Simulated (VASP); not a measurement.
Calculation: optB88-vdW, VASP's PBE PAW potentials (set 64) (plane waves; VASP).

The input files of a VASP run:

POSCAR:
```
BN
1
    1.2520000000    -2.1685280000     0.0000000000
    1.2520000000     2.1685280000     0.0000000000
    0.0000000000     0.0000000000     6.6600000000
B N
2 2
Direct
  0.3333330000   0.6666670000   0.2500000000
  0.6666670000   0.3333330000   0.7500000000
  0.6666670000   0.3333330000   0.2500000000
  0.3333330000   0.6666670000   0.7500000000
```

File KPOINTS:
```
Automatic
0
G
  9 9 3
0 0 0
```

**INCAR**
```
SYSTEM=BN
PREC=Accurate; ENCUT=520; LREAL=.False.
LASPH=.True.
EDIFF=1E-6; NELM=100; ALGO=Normal
ISMEAR=0; SIGMA=0.05
GGA=BO; LUSE_VDW=.True.; AGGAC=0.0
PARAM1=0.1833333333; PARAM2=0.22
IBRION=2; NSW=60; ISIF=3
EDIFFG=-0.02
LWAVE=.False.; LCHARG=.False.
```

POTCAR, in this order: B N (PBE.64 set). Program: vasp_std.

The resulting files:

File OUTCAR:
```
 ion  position               nearest neighbor table
   1  0.333  0.667  0.250-   3 1.45   3 1.45   3 1.45
   2  0.667  0.333  0.750-   4 1.45   4 1.45   4 1.45
   3  0.667  0.333  0.250-   1 1.45   1 1.45   1 1.45
   4  0.333  0.667  0.750-   2 1.45   2 1.45   2 1.45
  LATTYP: Found a hexagonal cell.
 ALAT       =     2.5040003368
 C/A-ratio  =     2.6597440512
 Subroutine PRICEL returns:
 Original cell was already a primitive cell.
 Subroutine GETGRP returns: Found 24 space group operations
The static configuration has the point symmetry D_3d.
 The point group associated with its full space group is D_6h.
The dynamic configuration has the point symmetry D_3d.
 Subroutine INISYM returns: Found 24 space group operations
 Subroutine IBZKPT returns following result:
 Found     24 irreducible k-points:

 Following reciprocal coordinates:
            Coordinates               Weight
  0.000000  0.000000  0.000000      1.000000
  0.111111 -0.000000  0.000000      6.000000
  0.222222 -0.000000  0.000000      6.000000
  0.333333  0.000000  0.000000      6.000000
  0.444444 -0.000000  0.000000      6.000000
...
```

### OSZICAR
```
       N       E                     dE             d eps       ncg     rms          rms(c)
DAV:   1     0.712077162050E+02    0.71208E+02   -0.83618E+03   576   0.122E+03
DAV:   2    -0.304108425836E+02   -0.10162E+03   -0.93536E+02   820   0.270E+02
DAV:   3    -0.350346169290E+02   -0.46238E+01   -0.45921E+01   736   0.620E+01
DAV:   4    -0.350879199986E+02   -0.53303E-01   -0.53260E-01   716   0.692E+00
DAV:   5    -0.350888321035E+02   -0.91210E-03   -0.91199E-03   728   0.876E-01    0.117E+01
DAV:   6    -0.315431855931E+02    0.35456E+01   -0.94657E+00   660   0.253E+01    0.502E+00
DAV:   7    -0.312667364261E+02    0.27645E+00   -0.53038E-01   716   0.644E+00    0.315E+00
DAV:   8    -0.311808118919E+02    0.85925E-01   -0.34214E-01   688   0.443E+00    0.418E-01
DAV:   9    -0.311767054762E+02    0.41064E-02   -0.12758E-02   700   0.102E+00    0.194E-01
DAV:  10    -0.311771164390E+02   -0.41096E-03   -0.95298E-04   696   0.304E-01    0.354E-02
DAV:  11    -0.311771391390E+02   -0.22700E-04   -0.11448E-04   708   0.970E-02    0.205E-02
DAV:  12    -0.311771387288E+02    0.41017E-06   -0.23608E-05   692   0.439E-02    0.249E-03
DAV:  13    -0.311771388006E+02   -0.71752E-07   -0.58107E-07   500   0.808E-03
   1 F= -.31177139E+02 E0= -.31177139E+02  d E =-.311771E+02
       N       E                     dE             d eps       ncg     rms          rms(c)
DAV:   1    -0.311802033652E+02   -0.30646E-02   -0.37468E-01   648   0.628E+00    0.562E-01
DAV:   2    -0.311745408835E+02    0.56625E-02   -0.94390E-03   724   0.951E-01    0.259E-01
DAV:   3    -0.311733326750E+02    0.12082E-02   -0.25118E-03   716   0.391E-01    0.844E-02
DAV:   4    -0.311731344677E+02    0.19821E-03   -0.43726E-04   724   0.180E-01    0.347E-02
DAV:   5    -0.311731090912E+02    0.25376E-04   -0.82906E-05   720   0.800E-02    0.134E-02
DAV:   6    -0.311731079872E+02    0.11040E-05   -0.47142E-06   680   0.231E-02    0.341E-03
DAV:   7    -0.311731080313E+02   -0.44101E-07   -0.20039E-07   384   0.417E-03
   2 F= -.31173108E+02 E0= -.31173108E+02  d E =0.403077E-02
       N       E                     dE             d eps       ncg     rms          rms(c)
DAV:   1    -0.311817718521E+02   -0.86639E-02   -0.15817E-01   652   0.410E+00    0.365E-01
DAV:   2    -0.311794109092E+02    0.23609E-02   -0.39531E-03   708   0.614E-01    0.168E-01
DAV:   3    -0.311789079075E+02    0.50300E-03   -0.10435E-03   696   0.253E-01    0.548E-02
DAV:   4    -0.311788293596E+02    0.78548E-04   -0.17513E-04   728   0.114E-01    0.217E-02
DAV:   5    -0.311788222112E+02    0.71484E-05   -0.31470E-05   716   0.497E-02    0.871E-03
DAV:   6    -0.311788220550E+02    0.15615E-06   -0.16837E-06   428   0.144E-02
   3 F= -.31178822E+02 E0= -.31178822E+02  d E =-.168325E-02
       N       E                     dE             d eps       ncg     rms          rms(c)
DAV:   1    -0.311792257367E+02   -0.40353E-03   -0.83566E-03   576   0.812E-01    0.788E-02
DAV:   2    -0.311790113411E+02    0.21440E-03   -0.34887E-04   636   0.170E-01    0.318E-02
DAV:   3    -0.311789680233E+02    0.43318E-04   -0.88435E-05   700   0.734E-02    0.122E-02
DAV:   4    -0.311789621005E+02    0.59228E-05   -0.13577E-05   744   0.321E-02    0.403E-03
DAV:   5    -0.311789617225E+02    0.37799E-06   -0.19833E-06   476   0.128E-02
   4 F= -.31178962E+02 E0= -.31178962E+02  d E =-.139668E-03
       N       E                     dE             d eps       ncg     rms          rms(c)
DAV:   1    -0.311816960294E+02   -0.27339E-02   -0.75431E-02   576   0.244E+00    0.237E-01
DAV:   2    -0.311797625854E+02    0.19334E-02   -0.31429E-03   632   0.509E-01    0.959E-02
DAV:   3    -0.311793690894E+02    0.39350E-03   -0.79573E-04   692   0.220E-01    0.366E-02
DAV:   4    -0.311793156446E+02    0.53445E-04   -0.12137E-04   732   0.961E-02    0.119E-02
DAV:   5    -0.311793121189E+02    0.35257E-05   -0.18956E-05   688   0.378E-02    0.613E-03
DAV:   6    -0.311793118044E+02    0.31451E-06   -0.11719E-06   404   0.120E-02
   5 F= -.31179312E+02 E0= -.31179312E+02  d E =-.489749E-03
```

**OUTCAR**
```
------------------------ aborting loop because EDIFF is reached ----------------------------------------
  FORCE on cell =-STRESS in cart. coord.  units (eV):
  Direction    XX          YY          ZZ          XY          YZ          ZX
  --------------------------------------------------------------------------------------
  Total       -0.0040954     -0.0040954     -0.0765003     -0.0000000     -0.0000000      0.0000000
  in kB       -0.1814724     -0.1814724     -3.3898383     -0.0000000     -0.0000000      0.0000000
  external PRESSURE =      -1.2509277 kB  Pullay stress =       0.0000000 kB
  volume of cell :       36.16
      direct lattice vectors                 reciprocal lattice vectors
     1.255298445 -2.174241077  0.000000000     0.398311654 -0.229965299 -0.000000000
     1.255298445  2.174241077 -0.000000000     0.398311654  0.229965299  0.000000000
    -0.000000000 -0.000000000  6.623844140     0.000000000  0.000000000  0.150969736
  FREE ENERGIE OF THE ION-ELECTRON SYSTEM (eV)
  ---------------------------------------------------
  free  energy   TOTEN  =       -31.1793118044 eV

  energy  without entropy=      -31.1793118044  energy(sigma->0) =      -31.17931180

 reached required accuracy - stopping structural energy minimisation
```
(Selected blocks of OUTCAR.)

File CONTCAR:
```
BN
   1.00000000000000
     1.2552984450214997   -2.1742410774354530    0.0000000000000000
     1.2552984450214997    2.1742410774354530   -0.0000000000000000
    -0.0000000000000000   -0.0000000000000000    6.6238441398415562
  B               N
     2     2
Direct
     0.3333330000000032    0.6666669999999968    0.2500000000000000
     0.6666669999999968    0.3333330000000032    0.7500000000000000
     0.6666669999999968    0.3333330000000032    0.2500000000000000
     0.3333330000000032    0.6666669999999968    0.7500000000000000
```

**OUTCAR**
```
 val. band max:        2.0790049557   @ k =   0.3333   0.3333   0.3333

 cond. band min:       6.5010749985   @ k =   0.4444   0.1111   0.0000


 Fermi energy:         2.3241389949

 k-point     1 :       0.0000    0.0000    0.0000
  band No.  band energies     occupation
      1     -15.5651      2.00000
      2     -15.2571      2.00000
      3      -4.0893      2.00000
      4      -1.8860      2.00000
      5       0.7050      2.00000
      6       0.7051      2.00000
      7       0.7437      2.00000
      8       0.7438      2.00000
      9       7.2404      0.00000
     10      12.3319      0.00000
     11      13.6640      0.00000
     12      13.6641      0.00000

 k-point     2 :       0.1111   -0.0000    0.0000
  band No.  band energies     occupation
      1     -15.3268      2.00000
      2     -15.0275      2.00000
      3      -3.7601      2.00000
      4      -1.5927      2.00000
      5      -0.2283      2.00000
      6      -0.1941      2.00000
      7       0.2732      2.00000
      8       0.3190      2.00000
      9       7.6645      0.00000
     10      12.1516      0.00000
     11      13.3933      0.00000
     12      13.6977      0.00000

 k-point     3 :       0.2222   -0.0000    0.0000
  band No.  band energies     occupation
      1     -14.6369      2.00000
      2     -14.3647      2.00000
      3      -2.7958      2.00000
      4      -2.3785      2.00000
      5      -2.3233      2.00000
      6      -0.7484      2.00000
      7      -0.6471      2.00000
      8      -0.5905      2.00000
      9       8.7299      0.00000
     10      11.2704      0.00000
     11      11.9779      0.00000
     12      12.8501      0.00000

 k-point     4 :       0.3333    0.0000    0.0000
  band No.  band energies     occupation
      1     -13.6043      2.00000
      2     -13.3844      2.00000
      3      -4.7389      2.00000
      4      -4.6549      2.00000
      5      -1.4996      2.00000
      6      -1.4356      2.00000
...
```

The compound is BN in the hex structure. This run relaxes it. Symmetry was kept, so distortions that lower it aren't found. The start is a generated cell, and this is the first relaxation pass. It stops with some stress left along c, so the layer spacing isn't fully relaxed. The band edges are the extremes on the k-mesh, which misses the M point, so the gap read from them can be too wide.
